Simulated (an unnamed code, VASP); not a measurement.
# Pd (Pd(100)) in two plane-wave programs, part 2 of 2

Wanted: the spread between two codes on one cell, functional and k mesh.

VASP 6.6.1 and the unnamed code.

So far: Set-up; VASP: single point, PBE.

## (3) the unnamed code: single point, PBE

Level of this step: the unnamed code beside VASP: Kohn-Sham DFT, plane waves, PBE (unnamed code).

The unnamed code runs on its default PAW (the set named soft_2) files.

The same cell, functional, mesh and smearing now go to the unnamed code, which takes its cutoff from its data sets.

input.yaml reads:

```yaml
crystal:
  lattice:
    - [5.5718708911, 0.0, 0.0]
    - [0.0, 5.5718708911, 0.0]
    - [0.0, 0.0, 20.9098615365]
  atoms:
    - { symbol: Pd, position: [0.25, 0.25, 0.35868243] }
    - { symbol: Pd, position: [0.75, 0.25, 0.35868243] }
    - { symbol: Pd, position: [0.25, 0.75, 0.35868243] }
    - { symbol: Pd, position: [0.75, 0.75, 0.35868243] }
    - { symbol: Pd, position: [0.0, 0.0, 0.45289414] }
    - { symbol: Pd, position: [0.5, 0.0, 0.45289414] }
    - { symbol: Pd, position: [0.0, 0.5, 0.45289414] }
    - { symbol: Pd, position: [0.5, 0.5, 0.45289414] }
    - { symbol: Pd, position: [0.25, 0.25, 0.5460390419] }
    - { symbol: Pd, position: [0.75, 0.25, 0.5460390419] }
    - { symbol: Pd, position: [0.25, 0.75, 0.5460390419] }
    - { symbol: Pd, position: [0.75, 0.75, 0.5460390419] }
    - { symbol: Pd, position: [0.0, 0.0, 0.6384658599] }
    - { symbol: Pd, position: [0.5, 0.0, 0.6384658599] }
    - { symbol: Pd, position: [0.0, 0.5, 0.6384658599] }
    - { symbol: Pd, position: [0.5, 0.5, 0.6384658599] }
hamiltonian:
  xc: pbe
  pseudopotentials: { kind: paw }
kpoints:
  mp_grid: { grid: [4, 4, 1] }
scf:
  occupations: { method: methfessel_paxton, width: 0.15 }
  n_extra_bands: 8
efield:
  axis: 3
  dipole_correction: true
  ramp_width: 0.04
output:
  forces: true
  eigenvalues: true
```

On the command line:

```sh
$ dft run input.yaml --threads 4 --pin off --max-ram 9216MiB --backend cpu --events-out ev --progress --plain --runs-dir out
```

Numbers of over 12 decimals in the logs are rounded to 6 here.

What it wrote:

```text
scf.n_extra_bands = 8 over 144 filled bands (N_el = 288.0): the run solves 152 bands
Engine: dft, aarch64-unknown-linux-gnu
Pseudopotentials: kind: paw
Pseudopotential: Pd, paw, valence charge 18, recommended cutoff 420 eV (normal), Pd.paw
Functional definition: PBE
  parameter kappa = 0.804
  parameter beta = 0.066725
  exchange = pbe_x(kappa = kappa, mu = beta*pi^2/3)
  correlation = pbe_c(beta = beta)
Crystal: 16 atoms, lattice volume = 649.162 Å³
Basis set: ecut = 420 eV, 12729 PW (Γ), exchange–correlation on 80×80×288 points (8 copies of the dense FFT grid, shifted against one another)
Bands: 152, of which v1, the nominal top of the filled ones, is band 144 counted from 1 (143 counted from 0)
Symmetry: 32 space group operations
Space group: P4mm (ITA 99), of the structure as read, at distance tolerance 8.7e-5 Å
k-points: 6 of 16
Non-local potential: Pd, projectors of the file, l = 0: 2, l = 1: 2, l = 2: 2, l = 3: 1
PAW form: soft (Blöchl's): semilocal exchange-correlation on the pseudo side does not see the compensation charge
PAW one-centre angular grid: Pd, 590 points (default); XC on 64 Gauss nodes
Initial density: superposition of atomic densities (neutral atoms: chi_scale 0, normalization atom), corrected by the library's trained network
Initial wavefunctions: pseudopotential atomic-orbital guess
Functional: x = pbe(κ = 0.804, μ = 0.219515), c = pbe(β = 0.066725)
SCF iter   1: F=—  HF=-111559.650075 eV  |F-HF|=—  |Δ(HF+E_count)|=         —  Δρ=9.48e-3  dr2=3.32e0  ethr=1.77e-3  p=0.001 e·Å  D=2.19e-4 V/Å  ΔV_dip=-0.00 eV  dr2_dipole=2.69e-2  V_vac-E_F(+/−)=4.82/4.82 eV  ⟨swp⟩=6.7  Hψ=3460  notcnv=0
efield: sawtooth ramp at fractional position 0.9786 (placed from the atoms, in the widest stretch of the axis that holds none; the zero of the levels goes with the place), width 0.0400; the density the first Hamiltonian is built on has a dipole p = 0.001 e·Å; the dipole correction subtracts the counter field D = 2.19e-4 V/Å, which shifts the + side's vacuum level by -0.00 eV against the − side's; the planar-averaged density in the ramp window peaks in size at 2.6e-5 e/Å³
preconditioner: auto → LDOS  [metal: Δε(μ)=0.045 eV  Ē_g=2.965 eV  σ=0.150 eV  W_gap=0.25  n_scr=130 (ndim 8)  ℏωp=18.4 eV  f_vac=0.568  D(μ)=45.53/eV (n_scr^D=482)  β→1.0]
SCF iter   2: F=—  HF=-111559.578267 eV  |F-HF|=—  |Δ(HF+E_count)|=   7.18e-2  S|Δr|=    0.00e0  Δρ=8.16e-3  dr2=7.51e-1  ethr=1.15e-3  p=-0.001 e·Å  D=-1.68e-4 V/Å  ΔV_dip=0.00 eV  dr2_dipole=1.78e-3  V_vac-E_F(+/−)=5.09/5.08 eV  ⟨swp⟩=1.8  Hψ=1166  notcnv=0  defer=1
SCF iter   3: F=—  HF=-111559.551305 eV  |F-HF|=—  |Δ(HF+E_count)|=   2.70e-2  S|Δr|=    0.00e0  Δρ=3.36e-3  dr2=5.24e-1  ethr=2.61e-4  p=0.000 e·Å  D=6.60e-5 V/Å  ΔV_dip=-0.00 eV  dr2_dipole=7.62e-4  V_vac-E_F(+/−)=5.04/5.05 eV  ⟨swp⟩=2.0  Hψ=1347  notcnv=0  defer=1
SCF iter   4: F=—  HF=-111559.531850 eV  |F-HF|=—  |Δ(HF+E_count)|=   1.95e-2  S|Δr|=    0.00e0  Δρ=1.65e-3  dr2=2.83e-2  ethr=1.82e-4  p=0.001 e·Å  D=1.66e-4 V/Å  ΔV_dip=-0.00 eV  dr2_dipole=1.02e-3  V_vac-E_F(+/−)=5.15/5.15 eV  ⟨swp⟩=1.8  Hψ=987  notcnv=0  defer=1
SCF iter   5: F=—  HF=-111559.533169 eV  |F-HF|=—  |Δ(HF+E_count)|=   1.32e-3  S|Δr|=    0.00e0  Δρ=6.38e-4  dr2=6.12e-3  ethr=9.83e-6  p=0.001 e·Å  D=2.08e-4 V/Å  ΔV_dip=-0.00 eV  dr2_dipole=8.93e-4  V_vac-E_F(+/−)=5.16/5.16 eV  ⟨swp⟩=2.0  Hψ=1266  notcnv=0  defer=1
SCF iter   6: F=—  HF=-111559.533696 eV  |F-HF|=—  |Δ(HF+E_count)|=   5.27e-4  S|Δr|=    0.00e0  Δρ=1.81e-4  dr2=8.31e-4  ethr=2.12e-6  p=0.001 e·Å  D=2.44e-4 V/Å  ΔV_dip=-0.01 eV  dr2_dipole=2.31e-4  V_vac-E_F(+/−)=5.15/5.16 eV  ⟨swp⟩=2.2  Hψ=1232  notcnv=0
SCF iter   7: F=—  HF=-111559.533719 eV  |F-HF|=—  |Δ(HF+E_count)|=   2.34e-5  S|Δr|=    0.00e0  Δρ=8.25e-5  dr2=9.80e-5  ethr=2.89e-7  p=0.001 e·Å  D=2.09e-4 V/Å  ΔV_dip=-0.00 eV  dr2_dipole=1.90e-5  V_vac-E_F(+/−)=5.14/5.15 eV  ⟨swp⟩=1.8  Hψ=1142  notcnv=0
SCF iter   8: F=—  HF=-111559.533902 eV  |F-HF|=—  |Δ(HF+E_count)|=   1.83e-4  S|Δr|=    0.00e0  Δρ=2.89e-5  dr2=1.72e-5  ethr=3.40e-8  p=0.001 e·Å  D=2.03e-4 V/Å  ΔV_dip=-0.00 eV  dr2_dipole=3.24e-7  V_vac-E_F(+/−)=5.14/5.15 eV  ⟨swp⟩=2.0  Hψ=1362  notcnv=0
SCF iter   9: F=—  HF=-111559.533902 eV  |F-HF|=—  |Δ(HF+E_count)|=   6.07e-7  S|Δr|=    0.00e0  Δρ=2.35e-5  dr2=6.02e-6  ethr=5.96e-9  p=0.001 e·Å  D=1.90e-4 V/Å  ΔV_dip=-0.00 eV  dr2_dipole=1.19e-9  V_vac-E_F(+/−)=5.14/5.14 eV  ⟨swp⟩=2.0  Hψ=1352  notcnv=0
SCF iter  10: F=—  HF=-111559.533903 eV  |F-HF|=—  |Δ(HF+E_count)|=   5.62e-7  S|Δr|=    0.00e0  Δρ=1.47e-5  dr2=4.47e-6  ethr=2.09e-9  p=0.001 e·Å  D=1.86e-4 V/Å  ΔV_dip=-0.00 eV  dr2_dipole=1.24e-7  V_vac-E_F(+/−)=5.14/5.14 eV  ⟨swp⟩=2.2  Hψ=1263  notcnv=0
SCF iter  11: F=—  HF=-111559.533903 eV  |F-HF|=—  |Δ(HF+E_count)|=   4.47e-7  S|Δr|=    0.00e0  Δρ=9.32e-6  dr2=1.20e-6  ethr=1.55e-9  p=0.001 e·Å  D=1.79e-4 V/Å  ΔV_dip=-0.00 eV  dr2_dipole=1.39e-10  V_vac-E_F(+/−)=5.14/5.14 eV  ⟨swp⟩=1.2  Hψ=913  notcnv=0
SCF iter  12: F=—  HF=-111559.533904 eV  |F-HF|=—  |Δ(HF+E_count)|=   3.08e-7  S|Δr|=    0.00e0  Δρ=4.70e-6  dr2=3.22e-7  ethr=4.18e-10  p=0.001 e·Å  D=1.76e-4 V/Å  ΔV_dip=-0.00 eV  dr2_dipole=2.71e-12  V_vac-E_F(+/−)=5.14/5.14 eV  ⟨swp⟩=2.0  Hψ=1141  notcnv=0
SCF iter  13: F=-111559.533904 eV  HF=-111559.533904 eV  |F-HF|=3.06e-8  |Δ(HF+E_count)|=   1.63e-7  S|Δr|=    0.00e0  Δρ=1.80e-6  dr2=4.48e-8  ethr=3.47e-11  p=0.001 e·Å  D=1.74e-4 V/Å  ΔV_dip=-0.00 eV  dr2_dipole=4.46e-9  V_vac-E_F(+/−)=5.14/5.14 eV  ⟨swp⟩=5.8  Hψ=3327  notcnv=0
SCF 1 converged in 13 iterations: F = -111559.533904 eV  dr2 = 4.48e-8
  greatest PAW one-centre occupation: 0.999 electrons in one spin orbital (limit 2), on the Pd atom at site 15 (counted from 0), in its partial waves of l = 0
SCF converged after 13 iterations
Stability not checked: this state was not tested for a lower state beside it, because cold or Methfessel-Paxton smearing, or corrected tetrahedra, fill the levels in a way that the test cannot read (fill_not_monotonic; see scf.lower_state_search)
Free energy (F): -111559.533904 eV
Harris-Foulkes:  -111559.533904 eV  (|F-HF|=3.06e-8)
Internal energy: -111559.457141 eV  (E = F + TS)
E sigma→0 (E₀):  -111559.514713 eV
Entropy (-TS):   -0.076763 eV (-4.798 meV/atom)
Fermi energy:    3.925361 eV
Step filling:    the computed levels leave a gap of 0.0000 eV = 0.0 smearing widths at the electron count; against every level under it full and every level over it empty, smearing changes F+E_penalty+E_count by -45.055 meV and its σ→0 estimate by -25.864 meV
Dipole field:    D = 0.000125 V/Å  (p = 0.000447 e·Å, saw-weighted, corrected)
Work function:   Φ+ = 5.1390 eV   Φ− = 5.1416 eV
Levels:          The Fermi level and band energies are counted from a zero that moves with the ramp; work functions are not
--- Per-component energies (eV) ---
  E_band       = -6656.310554
  E_kinetic    = 8208.547308
  E_local      = -368298.991128  (includes V_loc(G=0)·N_el)
  E_nonlocal   = 3483.392320
  E_hartree    = 179298.387335
  E_xc         = -2685.406594
  E_vxc        = -3367.036671  (∫ρ·V_xc dr)
  E_paw        = -60009.103665  (= ΣΔE_a)
  E_vpaw       = -5279.000195  (= ΣTr[D̂ρ^β])
  E_aug_tail   = 0.003367  (compensation charges beyond the density's cutoff)
  E_efield     = 0.000000  (sawtooth field / dipole correction)
  E_vefield    = -0.000335  (∫n·V_field dr)
  E_ewald      = 128443.713917
  E_smearing   = -0.076763  (= −TS)
  E_closure    = 0.000000  (closes the sum)
  Σ components = -111559.533904   (vs F -111559.533904, Δ=0.00e0)
--- Forces (eV/Å), atoms counted from 1 ---
  atom   1  Pd    -0.00000000     0.00000000     0.14348357
  atom   2  Pd    -0.00000000     0.00000000     0.14348357
  atom   3  Pd    -0.00000000    -0.00000000     0.14348357
  atom   4  Pd    -0.00000000    -0.00000000     0.14348357
  atom   5  Pd    -0.00000000     0.00000000    -0.18189323
  atom   6  Pd    -0.00000000    -0.00000000    -0.18189323
  atom   7  Pd    -0.00000000     0.00000000    -0.18189323
  atom   8  Pd    -0.00000000    -0.00000000    -0.18189323
  atom   9  Pd    -0.00000000     0.00000000     0.01023264
  atom  10  Pd    -0.00000000    -0.00000000     0.01023264
  atom  11  Pd    -0.00000000     0.00000000     0.01023264
  atom  12  Pd    -0.00000000     0.00000000     0.01023264
  atom  13  Pd     0.00000000    -0.00000000     0.02819182
  atom  14  Pd     0.00000000    -0.00000000     0.02819182
  atom  15  Pd     0.00000000     0.00000000     0.02819182
  atom  16  Pd     0.00000000    -0.00000000     0.02819182
  max |Σ_I F_I| component: 5.92e-5 eV/Å
--- Band table (eV; the first three rows and the last of 6) ---
  k-point 0: bands = [... 140 lower, 3.9262, 4.0344, 4.0344, 4.1656, 4.1883, 4.4989, 4.5391, 5.1750, ... 4 higher]
  k-point 1: bands = [... 140 lower, 3.8311, 3.8503, 3.8602, 3.9070, 3.9191, 4.0795, 4.0977, 4.1509, ... 4 higher]
  k-point 2: bands = [... 140 lower, 3.9077, 3.9077, 3.9592, 3.9592, 3.9595, 3.9595, 3.9805, 3.9805, ... 4 higher]
  k-point 5: bands = [... 140 lower, 3.4684, 3.4684, 3.4684, 3.4684, 3.9604, 3.9604, 3.9604, 3.9604, ... 4 higher]
```

Wall time 13 s (4 threads of Arm Neoverse V2, shared host); peak memory 1.9 GiB; 49 s of CPU time.

## (4) Comparison

Known differences besides the potentials themselves: the data sets hold 288 valence electrons in the unnamed code (default PAW (the set named soft_2) files) and 160 in VASP; the cutoff is 420 eV in the unnamed code and 440 eV in VASP (PREC = Normal, projectors in real space). Total energies have different zeros and are not compared.

Both answers:

```
                                   quantity  unnamed  VASP  difference
 work function, lower of the two faces (eV)    5.14  5.14        0.00
work function, higher of the two faces (eV)    5.14  5.14        0.00
```

Forces on 8 of the 16 atoms, those with the largest forces and the largest differences (eV/Å; atoms numbered as in POSCAR):

```
atom       unnamed x, y, z          VASP x, y, z
 Pd1   0.000, 0.000, 0.143   0.000, 0.000, 0.160
 Pd2   0.000, 0.000, 0.143   0.000, 0.000, 0.160
 Pd3   0.000, 0.000, 0.143   0.000, 0.000, 0.160
 Pd4   0.000, 0.000, 0.143   0.000, 0.000, 0.160
 Pd5  0.000, 0.000, -0.182  0.000, 0.000, -0.173
 Pd6  0.000, 0.000, -0.182  0.000, 0.000, -0.173
 Pd7  0.000, 0.000, -0.182  0.000, 0.000, -0.173
 Pd8  0.000, 0.000, -0.182  0.000, 0.000, -0.173
```

The forces differ by 7.7 meV/Å r.m.s., which is 11.3 % of the r.m.s. force of 0.07 eV/Å (both taken over all components, held atoms included). VASP's log warns that it found no field-free region in the vacuum, so its work functions are uncertain.

## (5) Summary of results

```json
{"r.m.s. force difference (single point, PBE)": "7.7 meV/Å"}
```

What this shows: The r.m.s. force difference is 7.7 meV/Å (single point, PBE), within the 12 meV/Å picked in this series as the mark of a large difference. Such differences can come from data sets, numerical settings and the points named under the comparisons, not from the functional's error against experiment.

[Lines on the potential files, build, host, timing and source positions are cut from VASP's logs without a mark.]

[Logs are printed without paths, hosts, clocks, repeated set-up lines and the standing remarks that a program may print on its own settings, such as how far it seeks lower states.]

[Hosts, paths, dates, database ids (printed as entryN), source tags and the programs' standing remarks are cut or masked in the printed files.]
